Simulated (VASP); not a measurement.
Here is the system:

```yaml
crystal:
  lattice:
    - [0.00000, 1.99104, 1.99104]
    - [1.99104, 0.00000, 1.99104]
    - [1.99104, 1.99104, 0.00000]
  atoms:
    - { symbol: Al, position: [0.00000, 0.00000, 0.00000] }
```

All values below come from r2SCAN meta-GGA, VASP's PBE PAW potentials (set 64) (plane waves; VASP 6.6.1). Settings: 480 eV cut-off, 14×14×14 Γ-centred mesh, first-order Methfessel-Paxton smearing of 0.10 eV, potentials Al.

Each row applies one change to this cell, which was relaxed at other settings and keeps the small stress of the first row; at a fixed cut-off the stress holds a Pulay part, so it need not integrate to ΔE exactly. Stress is in GPa, positive when the cell is compressed.

```
change                             ΔE (meV/atom)    σxx    σyy    σzz  largest shear component, with its sign (GPa)  largest force (eV/Å)
---------------------------------  -------------  -----  -----  -----  --------------------------------------------  --------------------
none                                         0.0   0.04   0.04   0.04                                          0.00                 0.000
uniaxial strain of +2.0 % along z            2.6  -1.06  -1.06  -2.89                                          0.00                 0.000
isotropic strain of -3.0 %                  42.2  10.71  10.71  10.71                                          0.00                 0.000
uniaxial strain of +1.5 % along y            1.4  -0.85  -2.09  -0.85                                          0.00                 0.000
uniaxial strain of -3.0 % along x            8.0   5.34   2.28   2.28                                          0.00                 0.000
isotropic strain of +1.5 %                   8.6  -3.69  -3.69  -3.69                                          0.00                 0.000
```

Failed runs are left out, and for metals the shear rows, which the mesh's noise covers. The uniaxial rows hold a tetragonal shear part too, which isn't converged with this mesh and smearing: their energies and the split between stress along and across the strain are rough, and give no reliable C11 − C12. The isotropic rows suffer far less.

The compound is Al in the fcc structure.
